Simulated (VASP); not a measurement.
# SrCoO2 (P4/mmm) in VASP: notebook

The runs below take SrCoO2 through single point, relaxation of cell and atoms, with LDA.

All numbers are computed with VASP 6.6.1; they aren't measurements. Logs are shortened: lines on timing, memory, paths and dates and some standing lists are left out, and cuts for length are marked.

### Step 1. The structure

Symmetry: P4/mmm, No. 123, tetragonal system. Conventional cell: a = 3.685 Å, b = 3.685 Å, c = 3.512 Å, α = 90.00°, β = 90.00°, γ = 90.00°. Around Sr (site symmetry 4/mmm) lie 8 O at 2.55 Å. Co (site symmetry 4/mmm) has 4 O at 1.84 Å as nearest neighbours. O (site symmetry mmm) has 2 Co at 1.84 Å as nearest neighbours.

The cell was built by a generator and needn't be a form met in nature.

### Step 2. Single point, LDA

The input, INCAR:

```
SYSTEM = SrCoO2
PREC = Accurate
ENCUT = 520
EDIFF = 1E-7
ISMEAR = -1
SIGMA = 0.02
LREAL = .False.
LASPH = .True.
NELM = 80
ALGO = Normal
ISIF = 2
LWAVE = .False.
LCHARG = .False.
GGA = CA
NBANDS = 24
```

The input, KPOINTS:

```
Automatic mesh
0
Gamma
  6 6 6
  0 0 0
```

The input, POSCAR:

```
SrCoO2
1.0
    3.6853655215      0.0000000000      0.0000000000
    0.0000000000      3.6853655215      0.0000000000
    0.0000000000      0.0000000000      3.5124644551
Sr Co O
1 1 2
Direct
    0.5000000000      0.5000000000      0.5000000000
    0.0000000000      0.0000000000      0.0000000000
    0.5000000000      0.0000000000      0.0000000000
    0.0000000000      0.5000000000      0.0000000000
```

Potentials or basis: VASP PAW LDA potentials, release 64 (Sr_sv, Co, O).

Run with:

```console
$ cat potpaw_LDA.64/Sr_sv/POTCAR potpaw_LDA.64/Co/POTCAR potpaw_LDA.64/O/POTCAR > POTCAR
$ mpirun -np 1 vasp_std > vasp.out
```

OUTCAR:

```text
SYSTEM = SrCoO2
   PREC = Accurate
   ENCUT = 520
   EDIFF = 1E-7
   ISMEAR = -1
   LREAL = .False.
   LASPH = .True.
   NELM = 80
   ISIF = 2
   GGA = CA

 ion  position               nearest neighbor table
   1  0.500  0.500  0.500-   3 2.55   4 2.55   3 2.55   4 2.55   3 2.55   3 2.55   4 2.55   4 2.55
                             2 3.14   2 3.14   2 3.14   2 3.14   2 3.14   2 3.14   2 3.14   2 3.14
   2  0.000  0.000  0.000-   3 1.84   4 1.84   4 1.84   3 1.84   1 3.14   1 3.14   1 3.14   1 3.14
                             1 3.14   1 3.14   1 3.14   1 3.14
   3  0.500  0.000  0.000-   2 1.84   2 1.84   1 2.55   1 2.55   1 2.55   1 2.55
   4  0.000  0.500  0.000-   2 1.84   2 1.84   1 2.55   1 2.55   1 2.55   1 2.55

  LATTYP: Found a simple tetragonal cell.
 ALAT       =     3.6853655215
 C/A-ratio  =     0.9530844185

  Lattice vectors:

 A1 = (   3.6853655215,   0.0000000000,   0.0000000000)
 A2 = (   0.0000000000,   3.6853655215,   0.0000000000)
 A3 = (   0.0000000000,   0.0000000000,   3.5124644551)

Analysis of symmetry for initial positions (statically):
=====================================================================
 Subroutine PRICEL returns:
 Original cell was already a primitive cell.

 Routine SETGRP: Setting up the symmetry group for a
 simple tetragonal supercell.

 Subroutine GETGRP returns: Found 16 space group operations
 (whereof 16 operations were pure point group operations)
 out of a pool of 16 trial point group operations.

The static configuration has the point symmetry D_4h.

Analysis of symmetry for dynamics (positions and initial velocities):
=====================================================================
 Subroutine PRICEL returns:
 Original cell was already a primitive cell.

 Routine SETGRP: Setting up the symmetry group for a
 simple tetragonal supercell.

 Subroutine GETGRP returns: Found 16 space group operations
 (whereof 16 operations were pure point group operations)
 out of a pool of 16 trial point group operations.

The dynamic configuration has the point symmetry D_4h.

 Subroutine INISYM returns: Found 16 space group operations
 (whereof 16 operations are pure point group operations),
 and found     1 'primitive' translations

----------------------------------------------------------------------------------------

                                     Primitive cell

  volume of cell :      47.7060

  direct lattice vectors                    reciprocal lattice vectors
     3.685365522  0.000000000  0.000000000     0.271343506  0.000000000  0.000000000
     0.000000000  3.685365522  0.000000000     0.000000000  0.271343506  0.000000000
     0.000000000  0.000000000  3.512464455     0.000000000  0.000000000  0.284700390

  length of vectors
     3.685365522  3.685365522  3.512464455     0.271343506  0.271343506  0.284700390

  position of ions in fractional coordinates (direct lattice)
     0.500000000  0.500000000  0.500000000
     0.000000000  0.000000000  0.000000000
     0.500000000  0.000000000  0.000000000
     0.000000000  0.500000000  0.000000000

  ion indices of the primitive-cell ions
   primitive index   ion index
                 1           1
                 2           2
                 3           3
                 4           4

----------------------------------------------------------------------------------------

 KPOINTS: Automatic mesh

Automatic generation of k-mesh.
 Grid dimensions read from file:
 generate k-points for:    6    6    6

 Generating k-lattice:

  Cartesian coordinates                     Fractional coordinates (reciprocal lattice)
     0.045223918  0.000000000  0.000000000     0.166666667  0.000000000  0.000000000
     0.000000000  0.045223918  0.000000000     0.000000000  0.166666667  0.000000000
     0.000000000  0.000000000  0.047450065     0.000000000  0.000000000  0.166666667

  Length of vectors
     0.045223918  0.045223918  0.047450065

  Shift w.r.t. Gamma in fractional coordinates (k-lattice)
     0.000000000  0.000000000  0.000000000

 Subroutine IBZKPT returns following result:
 ===========================================

 Found     40 irreducible k-points:

 Following reciprocal coordinates:
            Coordinates               Weight
  0.000000  0.000000  0.000000      1.000000
  0.166667  0.000000  0.000000      4.000000
  0.333333  0.000000  0.000000      4.000000
  0.500000  0.000000  0.000000      2.000000
  0.166667  0.166667  0.000000      4.000000
  0.333333  0.166667  0.000000      8.000000
[... 16 lines left out ...]
  0.333333  0.000000  0.333333      8.000000
  0.500000  0.000000  0.333333      4.000000
 [... further k-points ...]
   k-points           NKPTS =     40   k-points in BZ     NKDIM =     40   number of bands    NBANDS=     24
   number of dos      NEDOS =    301   number of ions     NIONS =      4
   total plane-waves  NPLWV =  21952
   dimension x,y,z NGX =    28 NGY =   28 NGZ =   28
   dimension x,y,z NGXF=    56 NGYF=   56 NGZF=   56
   ions per type =               1   1   2
   NGX,Y,Z   is equivalent  to a cutoff of  12.63, 12.63, 13.25 a.u.
   NGXF,Y,Z  is equivalent  to a cutoff of  25.26, 25.26, 26.50 a.u.
 SYSTEM =  SrCoO2
   PREC   = accura    normal or accurate (medium, high low for compatibility)
   ISTART =      0    job   : 0-new  1-cont  2-samecut
   ICHARG =      2    charge: 1-file 2-atom 10-const
   ISPIN  =      1    spin polarized calculation?
   LNONCOLLINEAR =      F non collinear calculations
   LSORBIT =      F    spin-orbit coupling
   LASPH  =      T    aspherical Exc in radial PAW
   ENCUT  =  520.0 eV  38.22 Ry    6.18 a.u.   6.85  6.85  6.53*2*pi/ulx,y,z
   NELM   =     80;   NELMIN=  2; NELMDL= -5     # of ELM steps
   EDIFF  = 0.1E-06   stopping-criterion for ELM
   LREAL  =      F    real-space projection
   EDIFFG = 0.1E-05   stopping-criterion for IOM
   NSW    =      0    number of steps for IOM
   IBRION =     -1    ionic relax: 0-MD 1-quasi-New 2-CG
   NFREE  =      0    steps in history (QN), initial steepest desc. (CG)
   ISIF   =      2    stress and relaxation
   ISYM   =      2    0-nonsym 1-usesym 2-fastsym
   POTIM  = 0.5000    time-step for ionic-motion
   TEBEG  =    0.0;   TEEND  =   0.0 temperature during run
   PSTRESS=    0.0 pullay stress
   NELECT =      31.0000    total number of electrons
   NUPDOWN=      -1.0000    fix difference up-down
   EMIN   =  10.00;   EMAX   =-10.00  energy-range for DOS
   EFERMI =   0.00;   METHOD = LEGACY
   ISMEAR =    -1;   SIGMA  =   0.02  broadening in eV -4-tet -1-fermi 0-gaus
   EFERMI_NEDOS =   21; number of points for ismear=-14 and -15
   IALGO  =     38    algorithm
   IMIX   =      4    mixing-type and parameters
     AMIX     =   0.40;   BMIX     =  1.00
     AMIX_MAG =   1.60;   BMIX_MAG =  1.00
  volume/ion in A,a.u.               =      11.93        80.48
  Fermi-wavevector in a.u.,A,eV,Ry     =   1.417983  2.679599 27.356907  2.010676
  Thomas-Fermi vector in A             =   2.539156
   LORBIT       =      0    0 simple, 1 ext, 2 COOP (PROOUT), +10 PAW based schemes
   GGA     = CA    functional components
   LHFCALC =     F    Hartree Fock is set to
   AEXX    =    0.0000 exact exchange contribution
   IVDW    =     0    specifies the selected vdW correction
   LEPSILON=     F    determine dielectric tensor
   LRPA    =     F    only Hartree local field effects (RPA)
 non-spin polarized calculation
  energy-cutoff  :      520.00
  volume of cell :       47.71
 maximum number of plane-waves:      1309
 NGX is ok and might be reduce to    28
   NGX = 13   NGY = 13   NGZ = 13

 number of electron      30.9999990 magnetization

 Free energy of the ion-electron system (eV)
  ---------------------------------------------------
  ext. energy  EPLUGINS =         0.00000000
  ---------------------------------------------------
  free energy    TOTEN  =       -29.02822306 eV

  energy without entropy =      -29.01853978  energy(sigma->0) =      -29.02338142

 E-fermi :   5.3729     XC(G=0): -11.9646

 val. band max:        5.3708568400   @ k =   0.1667   0.0000   0.0000
 cond. band min:       5.3761189457   @ k =   0.3333   0.3333   0.1667
 fundamental gap:      0.0052621057
 Fermi energy:         5.3728565929

 k-point     1 :       0.0000    0.0000    0.0000
  band No.  band energies     occupation
      1     -28.0004      2.00000
      2     -13.7717      2.00000
      3     -12.4923      2.00000
      4     -10.1754      2.00000
      5     -10.1754      2.00000
      6     -10.0039      2.00000
[... 16 lines left out ...]
     23      13.0389      0.00000
     24      16.7665      0.00000

 k-point     2 :       0.1667    0.0000    0.0000
  band No.  band energies     occupation
      1     -27.9867      2.00000
      2     -13.7569      2.00000
      3     -12.6415      2.00000
      4     -10.1602      2.00000
      5      -9.9755      2.00000
      6      -9.9697      2.00000
[... 16 lines left out ...]
     23      13.3855      0.00000
     24      15.8470      0.00000

 k-point     3 :       0.3333    0.0000    0.0000
  band No.  band energies     occupation
      1     -27.9591      2.00000
      2     -13.8160      2.00000
      3     -12.7619      2.00000
      4     -10.1296      2.00000
      5      -9.9174      2.00000
      6      -9.6380      2.00000
[... 16 lines left out ...]
     23      13.8987      0.00000
     24      15.6638      0.00000

 k-point     4 :       0.5000    0.0000    0.0000
  band No.  band energies     occupation
      1     -27.9452      2.00000
      2     -13.8885      2.00000
      3     -12.7476      2.00000
      4     -10.1142      2.00000
      5      -9.8878      2.00000
      6      -9.4985      2.00000
[... 16 lines left out ...]
     23      14.0379      0.00000
     24      16.2951      0.00000

 k-point     5 :       0.1667    0.1667    0.0000
  band No.  band energies     occupation
      1     -27.9733      2.00000
      2     -13.7144      2.00000
      3     -12.8112      2.00000
      4     -10.0159      2.00000
      5      -9.9462      2.00000
      6      -9.8896      2.00000
[... 16 lines left out ...]
     23      13.5707      0.00000
     24      16.3449      0.00000

 k-point     6 :       0.3333    0.1667    0.0000
  band No.  band energies     occupation
      1     -27.9463      2.00000
      2     -13.7268      2.00000
      3     -12.9721      2.00000
      4      -9.9267      2.00000
      5      -9.8864      2.00000
      6      -9.5985      2.00000
[... 16 lines left out ...]
     23      14.0578      0.00000
     24      16.2040      0.00000
[... 379 lines left out ...]
 k-point    21 :       0.0000    0.0000    0.3333
  band No.  band energies     occupation
      1     -27.9295      2.00000
      2     -14.4585      2.00000
      3     -12.4102      2.00000
      4     -10.0364      2.00000
      5     -10.0364      2.00000
      6      -9.2923      2.00000
[... 16 lines left out ...]
     23      14.6441      0.00000
     24      14.8338      0.00000

 k-point    22 :       0.1667    0.0000    0.3333
  band No.  band energies     occupation
      1     -27.9184      2.00000
      2     -14.3078      2.00000
      3     -12.5093      2.00000
      4     -10.1595      2.00000
      5     -10.0219      2.00000
      6      -9.3430      2.00000
[... 16 lines left out ...]
     23      14.6371      0.00000
     24      15.4453      0.00000

 k-point    23 :       0.3333    0.0000    0.3333
  band No.  band energies     occupation
      1     -27.8959      2.00000
      2     -13.9021      2.00000
      3     -12.8418      2.00000
      4     -10.2904      2.00000
      5      -9.9926      2.00000
      6      -9.5086      2.00000
[... 16 lines left out ...]
     23      14.6049      0.00000
     24      16.2181      0.00000

 k-point    24 :       0.5000    0.0000    0.3333
  band No.  band energies     occupation
      1     -27.8846      2.00000
      2     -13.4159      2.00000
      3     -13.3021      2.00000
      4     -10.3212      2.00000
      5      -9.9778      2.00000
      6      -9.6031      2.00000
[... 16 lines left out ...]
     23      14.5863      0.00000
     24      16.0601      0.00000

 [... further k-points ...]
[... 5 lines left out ...]
  --------------------------------------------------------------------------------------
  -------------------------------------------------------------------------------------
  Total        0.3998574      0.3998574      0.2427057      0.0000000      0.0000000      0.0000000
  in kB       13.4289698     13.4289698      8.1511242      0.0000000      0.0000000      0.0000000
  external PRESSURE =      11.6696880 kB  Pullay stress =       0.0000000 kB

 VOLUME and BASIS-vectors are now :
 -----------------------------------------------------------------------------
  energy-cutoff  :      520.00
  volume of cell :       47.71
      direct lattice vectors                 reciprocal lattice vectors
     3.685365522  0.000000000  0.000000000     0.271343506  0.000000000  0.000000000
     0.000000000  3.685365522  0.000000000     0.000000000  0.271343506  0.000000000
     0.000000000  0.000000000  3.512464455     0.000000000  0.000000000  0.284700390

 POSITION                                       TOTAL-FORCE (eV/Angst)
 -----------------------------------------------------------------------------------
      1.84268      1.84268      1.75623         0.000000      0.000000      0.000000
      0.00000      0.00000      0.00000         0.000000      0.000000      0.000000
      1.84268      0.00000      0.00000         0.000000      0.000000      0.000000
      0.00000      1.84268      0.00000         0.000000      0.000000      0.000000
 -----------------------------------------------------------------------------------
    total drift:                                0.000000      0.000000     -0.000000

  FREE ENERGIE OF THE ION-ELECTRON SYSTEM (eV)
  ---------------------------------------------------
  free  energy   TOTEN  =       -29.0282230605 eV

  energy  without entropy=      -29.0185397759  energy(sigma->0) =      -29.02338142
```

Run time: 31 s. Hardware: 1 thread of Intel Xeon Platinum 8488C (Sapphire Rapids), shared host; peak memory 0.17 GiB.

What came out:

```yaml
Free_energy: -29.0282 eV
Pressure: 1.2 GPa
Band_gap_on_the_k_mesh: none (metal or under the smearing width)
```

Caveat: an odd number of electrons without spin polarisation forces a metal; a magnetic or distorted state may lie lower; the run has no spin polarisation; semilocal functionals often make such compounds metallic where correlation or magnetic order opens a gap, which also shifts bond lengths. Spin polarisation is off, so any magnetic state and its effect on volume and gap are missing.

### Step 3. Relaxation of cell and atoms, LDA

This run uses another cell than the first one, of 14.77 Å³/atom, 1.239 times its volume.

The input, INCAR:

```
PREC = Accurate ; ENCUT = 600
EDIFF = 1E-6 ; ISMEAR = -1
SIGMA = 0.02 ; LREAL = False
LASPH = True ; NELM = 100
ALGO = Normal ; ISIF = 3
LWAVE = False ; LCHARG = False
GGA = CA ; IBRION = 2
NSW = 100 ; EDIFFG = -0.01
```

The input, KPOINTS:

```
regular mesh
0
Gamma
  6 6 6
```

The input, POSCAR:

```
SrCoO2
1.0
    4.2000000000      0.0000000000      0.0000000000
    0.0000000000      4.2000000000      0.0000000000
    0.0000000000      0.0000000000      3.3500000000
Sr Co O
1 1 2
Direct
    0.5000000000      0.5000000000      0.5000000000
    0.0000000000      0.0000000000      0.0000000000
    0.5000000000      0.0000000000      0.0000000000
    0.0000000000      0.5000000000      0.0000000000
```

Potentials or basis: VASP PAW LDA potentials, release 64 (Sr_sv, Co, O).

Run with:

```console
$ cat potpaw_LDA.64/Sr_sv/POTCAR potpaw_LDA.64/Co/POTCAR potpaw_LDA.64/O/POTCAR > POTCAR
$ mpirun -np 1 vasp_std > vasp.out
```

Wall time 3.7 min (1 thread of Intel Xeon Platinum 8488C (Sapphire Rapids), shared host); peak memory 0.21 GiB.

It converged, with:

```yaml
Free_energy: -29.0533 eV
Relaxed_volume: 12.00 Å³/atom
Relaxed_cell: a = 3.693 Å, b = 3.693 Å, c = 3.518 Å, α = 90.00°, β = 90.00°, γ = 90.00°
Space_group_after_relaxing_to_0.05_Å: P4/mmm (No. 123)
Energy_gained_by_relaxing: 420.2 meV/atom
Ionic_steps: 10
Pressure_after_relaxing: 0.0 GPa
Band_gap_on_the_k_mesh: none (metal or under the smearing width)
```

Stress tensor (GPa, compression positive):
```
 0.00  0.00  0.00
 0.00  0.00  0.00
 0.00  0.00 -0.09
```

The path:
```
step  energy change (eV)  largest force (eV/Å)  pressure (GPa)  volume (Å³)
   1              0.0000                0.0000          -23.93        59.09
   2             -1.2371                0.0000           26.73        41.94
   3             -1.5575                0.0000            2.72        46.21
   4             -1.6475                0.0000            1.45        47.01
   5             -1.6786                0.0000            0.39        48.02
   6             -1.6806                0.0000            0.56        47.82
   7             -1.6805                0.0000            0.55        47.86
   8             -1.6804                0.0000           -0.71        48.19
   9             -1.6808                0.0000           -0.04        48.01
  10             -1.6808                0.0000           -0.03        47.99
```

Final structure:
```yaml
crystal:
  lattice:
    - [3.69336, 0.00000, 0.00000]
    - [0.00000, 3.69336, 0.00000]
    - [0.00000, 0.00000, 3.51833]
  atoms:
    - { symbol: Sr, position: [0.50000, 0.50000, 0.50000] }
    - { symbol: Co, position: [0.00000, 0.00000, 0.00000] }
    - { symbol: O, position: [0.50000, 0.00000, 0.00000] }
    - { symbol: O, position: [0.00000, 0.50000, 0.00000] }
```

Levels at points of the mesh, in eV from the Fermi level:
```
           k point  band 11  band 12  band 13  band 14  band 15  band 16  band 17  band 18  band 19
(0.00, 0.00, 0.00)    -2.35    -2.10    -2.10    -1.92    -1.32    -1.32    -0.62     2.17     4.66
(0.50, 0.00, 0.00)    -4.06    -3.99    -1.67    -1.25     0.04     0.36     0.74     3.59     5.99
(0.50, 0.50, 0.00)    -4.81    -2.06    -1.53    -0.03     0.26     0.26     3.75     5.23     7.53
(0.00, 0.00, 0.50)    -2.47    -2.47    -1.84    -1.42    -1.42    -0.59    -0.56     3.49     7.30
(0.50, 0.00, 0.50)    -3.47    -2.84    -1.65    -0.61    -0.14     0.12     1.16     3.87     6.18
(0.50, 0.50, 0.50)    -4.23    -1.35    -0.25     0.24     0.31     0.31     0.37     3.76     6.78
```

Caveat: the volume moved by over 15 % at a fixed basis, so the end points are rough; an odd number of electrons without spin polarisation forces a metal; a magnetic or distorted state may lie lower; the run has no spin polarisation; semilocal functionals often make such compounds metallic where correlation or magnetic order opens a gap, which also shifts bond lengths. With open d or f shells a metallic result of LDA can be an artefact of self-interaction; +U or a hybrid may open a gap.
